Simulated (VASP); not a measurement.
All values below come from PBE GGA, VASP's PBE PAW potentials (set 64) (plane waves; VASP).

The input files of a VASP run:

**INCAR**
```
SYSTEM = Yb
PREC = Accurate; ENCUT = 300; LREAL = .FALSE.
LASPH = .TRUE.
EDIFF = 1E-6; NELM = 100; ALGO = Normal
LMAXMIX = 6
ISMEAR = 0; SIGMA = 0.272
GGA = PE
ISIF = 2
LWAVE = .FALSE.; LCHARG = .FALSE.
```

KPOINTS:
```
Automatic mesh
0
Gamma
2 2 2
0 0 0
```

POSCAR:
```
Yb
1
    0.0000000000     2.7515990000     2.7515990000
    2.7515990000     0.0000000000     2.7515990000
    2.7515990000     2.7515990000     0.0000000000
Yb
1
Direct
  0.0000000000   0.0000000000   0.0000000000
```

POTCAR, in this order: Yb_2 (PBE.64 set). Program: vasp_std.

The run wrote:

File OSZICAR:
```
       N       E                     dE             d eps       ncg     rms          rms(c)
DAV:   1     0.162267518955E+01    0.16227E+01   -0.33571E+03    56   0.558E+02
DAV:   2    -0.148756907599E+01   -0.31102E+01   -0.31034E+01    48   0.378E+01
DAV:   3    -0.152284970782E+01   -0.35281E-01   -0.35278E-01    64   0.454E+00
DAV:   4    -0.152320912242E+01   -0.35941E-03   -0.35941E-03    80   0.414E-01
DAV:   5    -0.152320913186E+01   -0.94376E-08   -0.93238E-08    48   0.303E-03    0.712E-01
DAV:   6    -0.153170583190E+01   -0.84967E-02   -0.55323E-04    72   0.197E-01    0.442E-01
DAV:   7    -0.153540657478E+01   -0.37007E-02   -0.16949E-03    64   0.364E-01    0.506E-02
DAV:   8    -0.153558974542E+01   -0.18317E-03   -0.95087E-05    48   0.678E-02    0.936E-03
DAV:   9    -0.153559098813E+01   -0.12427E-05   -0.37884E-06    64   0.161E-02    0.415E-03
DAV:  10    -0.153559024921E+01    0.73892E-06   -0.14378E-06    64   0.858E-03
   1 F= -.15355902E+01 E0= -.15334990E+01  d E =-.418246E-02
```

File OUTCAR:
```
------------------------ aborting loop because EDIFF is reached ----------------------------------------
  FORCE on cell =-STRESS in cart. coord.  units (eV):
  Direction    XX          YY          ZZ          XY          YZ          ZX
  --------------------------------------------------------------------------------------
  Total       -1.6946250     -1.6946250     -1.6946250      0.0000000      0.0000000     -0.0000000
  in kB      -65.1626527    -65.1626527    -65.1626527      0.0000000      0.0000000     -0.0000000
  external PRESSURE =     -65.1626527 kB  Pullay stress =       0.0000000 kB
  volume of cell :       41.67
      direct lattice vectors                 reciprocal lattice vectors
     0.000000000  2.751599000  2.751599000    -0.181712524  0.181712524  0.181712524
     2.751599000  0.000000000  2.751599000     0.181712524 -0.181712524  0.181712524
     2.751599000  2.751599000  0.000000000     0.181712524  0.181712524 -0.181712524
 POSITION                                       TOTAL-FORCE (eV/Angst)
 -----------------------------------------------------------------------------------
      0.00000      0.00000      0.00000         0.000000      0.000000      0.000000
 -----------------------------------------------------------------------------------
    total drift:                                0.000000      0.000000     -0.000000
  FREE ENERGIE OF THE ION-ELECTRON SYSTEM (eV)
  ---------------------------------------------------
  free  energy   TOTEN  =        -1.5355902492 eV

  energy  without entropy=       -1.5314077918  energy(sigma->0) =       -1.53349902
```
(Selected blocks of OUTCAR.)

The 4f electrons are frozen in the core of the lanthanide potential, so the 4f levels are missing from the bands. In divalent Yb this shell is full and carries no moment.

The structure comes from a computed database's Yb entry; how it stands against other phases isn't given here. The cell was not relaxed at this level. The k-mesh is coarse (spacing up to 0.99 per Å, 2π included), far too coarse for a metal, so the energy and the pressure are not converged and the pressure shouldn't be read as that of Yb at this volume. The run is one of a series of settings (KPOINTS 2×2×2 Γ-centred mesh against the base run), some of them coarse on purpose.
